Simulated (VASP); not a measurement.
Calculation: PBE GGA, VASP's PBE PAW potentials (set 64) (plane waves; VASP).

A VASP calculation is set up with these files.

File KPOINTS:
```
Automatic mesh
0
gamma
  5 7 1
```

**INCAR**
```
PREC = Normal
LCHARG = .False.
NELM = 100
ENCUT = 400   ! plane-wave cut-off (eV)
EDIFF = 1E-6   ! SCF stop (eV)
LASPH = .True.   ! aspherical one-centre terms
LWAVE = .False.
SYSTEM = Ge(110) slab
LORBIT = 11
IDIPOL = 3
LDIPOL = .True.
ALGO = Normal   ! blocked Davidson
LREAL = .False.
LMAXMIX = 4   ! l cut-off of mixed one-centre charges
ISMEAR = 1
DIPOL = 0.5 0.5 0.5
SIGMA = 0.1
NELMIN = 4
GGA = PE
LVHAR = .True.
```

**POSCAR**
```
Ge(110) slab
1
    5.7567668589     0.0000000000     0.0000000000
    0.0000000000     4.0706487128     0.0000000000
    0.0000000000     0.0000000000    27.4737893056
Ge
12
Direct
  0.1287472479   1.0000000000   0.6863328677
  0.3712527521   0.5000000000   0.6863328677
  0.6237509508   0.5000000000   0.6126544061
  0.8762490492   0.0000000000   0.6126544061
  0.1246838358   0.0000000000   0.5374932673
  0.3753161642   0.5000000000   0.5374932673
  0.6246838358   0.5000000000   0.4625067327
  0.8753161642   0.0000000000   0.4625067327
  0.1237509508   0.0000000000   0.3873455939
  0.3762490492   0.5000000000   0.3873455939
  0.6287472479   0.5000000000   0.3136671323
  0.8712527521   0.0000000000   0.3136671323
```

POTCAR, in this order: Ge_d (PBE.64 set). Program: vasp_std. Read from the step before: WAVECAR.

The run wrote:

File OSZICAR:
```
       N       E                     dE             d eps       ncg     rms          rms(c)
DAV:   1    -0.505931538261E+02   -0.50593E+02   -0.28028E-04  2996   0.511E-01    0.214E-02
DAV:   2    -0.505930741281E+02    0.79698E-04   -0.41593E-04  2912   0.601E-01    0.117E-02
DAV:   3    -0.505930627806E+02    0.11348E-04   -0.38959E-05  2568   0.155E-01    0.287E-03
DAV:   4    -0.505930655426E+02   -0.27620E-05   -0.26493E-05  3160   0.511E-02    0.222E-03
DAV:   5    -0.505930664480E+02   -0.90535E-06   -0.83313E-06  2404   0.255E-02
   1 F= -.50593066E+02 E0= -.50589741E+02  d E =-.997547E-02
```

OUTCAR:
```
------------------------ aborting loop because EDIFF is reached ----------------------------------------
  FORCE on cell =-STRESS in cart. coord.  units (eV):
  Direction    XX          YY          ZZ          XY          YZ          ZX
  --------------------------------------------------------------------------------------
  Total       -1.1089030      0.2067429      0.1710204      0.0000000      0.0000000      0.0000000
  in kB       -2.7595821      0.5144941      0.4255962      0.0000000      0.0000000      0.0000000
  external PRESSURE =      -0.6064973 kB  Pullay stress =       0.0000000 kB
  volume of cell :      643.81
      direct lattice vectors                 reciprocal lattice vectors
     5.756766859  0.000000000  0.000000000     0.173708615  0.000000000  0.000000000
     0.000000000  4.070648713  0.000000000     0.000000000  0.245661090  0.000000000
     0.000000000  0.000000000 27.473789306     0.000000000  0.000000000  0.036398328
 POSITION                                       TOTAL-FORCE (eV/Angst)
 -----------------------------------------------------------------------------------
      0.74117      0.00000     18.85616        -0.010978      0.000000      0.032454
      2.13722      2.03532     18.85616         0.010978     -0.000000      0.032454
      3.59079      2.03532     16.83194        -0.013555     -0.000000     -0.003560
      5.04436      0.00000     16.83194         0.013555      0.000000     -0.003560
      0.71778      0.00000     14.76698         0.000380     -0.000000     -0.013569
      2.16061      2.03532     14.76698        -0.000380      0.000000     -0.013569
      3.59616      2.03532     12.70681         0.000380      0.000000      0.013569
      5.03899      0.00000     12.70681        -0.000380      0.000000      0.013569
      0.71241      0.00000     10.64185        -0.013555      0.000000      0.003560
      2.16598      2.03532     10.64185         0.013555      0.000000      0.003560
      3.61955      2.03532      8.61762        -0.010978      0.000000     -0.032454
      5.01560      0.00000      8.61762         0.010978      0.000000     -0.032454
 -----------------------------------------------------------------------------------
    total drift:                                0.000000     -0.000000      0.000000
  FREE ENERGIE OF THE ION-ELECTRON SYSTEM (eV)
  ---------------------------------------------------
  free  energy   TOTEN  =       -50.5930664480 eV

  energy  without entropy=      -50.5830909744  energy(sigma->0) =      -50.58974129

 total charge

# of ion       s       p       d       tot
------------------------------------------
    1        1.197   1.084  10.001  12.282
    2        1.197   1.084  10.001  12.282
    3        1.162   1.163  10.015  12.340
    4        1.162   1.163  10.015  12.340
    5        1.156   1.175  10.013  12.344
    6        1.156   1.175  10.013  12.344
    7        1.156   1.175  10.013  12.344
    8        1.156   1.175  10.013  12.344
    9        1.162   1.163  10.015  12.340
   10        1.162   1.163  10.015  12.340
   11        1.197   1.084  10.001  12.282
   12        1.197   1.084  10.001  12.282
--------------------------------------------------
tot         14.061  13.685 120.118 147.863
```
(Selected blocks of OUTCAR.)

### OUTCAR
```
 val. band max:       -0.7040563039   @ k =   0.0000   0.1429   0.0000

 cond. band min:      -0.6739845442   @ k =   0.0000   0.2857   0.0000


 Fermi energy:        -0.6999026398

 k-point     1 :       0.0000    0.0000    0.0000
  band No.  band energies     occupation
      1     -25.3691      2.00000
      2     -25.3594      2.00000
      3     -25.3574      2.00000
      4     -25.3489      2.00000
      5     -25.3369      2.00000
      6     -25.3214      2.00000
      7     -25.3096      2.00000
      8     -25.2933      2.00000
      9     -25.2923      2.00000
     10     -25.2807      2.00000
     11     -25.2775      2.00000
     12     -25.2765      2.00000
     13     -25.2737      2.00000
     14     -25.2632      2.00000
     15     -25.2425      2.00000
     16     -25.2404      2.00000
     17     -25.2240      2.00000
     18     -25.2154      2.00000
     19     -25.2104      2.00000
     20     -25.2022      2.00000
     21     -25.1996      2.00000
     22     -25.1977      2.00000
     23     -25.1743      2.00000
     24     -25.1700      2.00000
     25     -25.1655      2.00000
     26     -25.1519      2.00000
     27     -25.1497      2.00000
     28     -25.1356      2.00000
     29     -25.1343      2.00000
     30     -25.1300      2.00000
     31     -25.1072      2.00000
     32     -25.1070      2.00000
     33     -25.0992      2.00000
     34     -25.0939      2.00000
     35     -25.0866      2.00000
     36     -25.0747      2.00000
     37     -25.0735      2.00000
     38     -25.0735      2.00000
     39     -25.0721      2.00000
     40     -25.0713      2.00000
     41     -25.0357      2.00000
     42     -25.0353      2.00000
     43     -25.0198      2.00000
     44     -25.0196      2.00000
     45     -24.9953      2.00000
     46     -24.9950      2.00000
     47     -24.9814      2.00000
     48     -24.9814      2.00000
     49     -24.9662      2.00000
     50     -24.9661      2.00000
     51     -24.9292      2.00000
...
```

The cell is a thin slab with vacuum, built from Ge (diamond): (110) face.
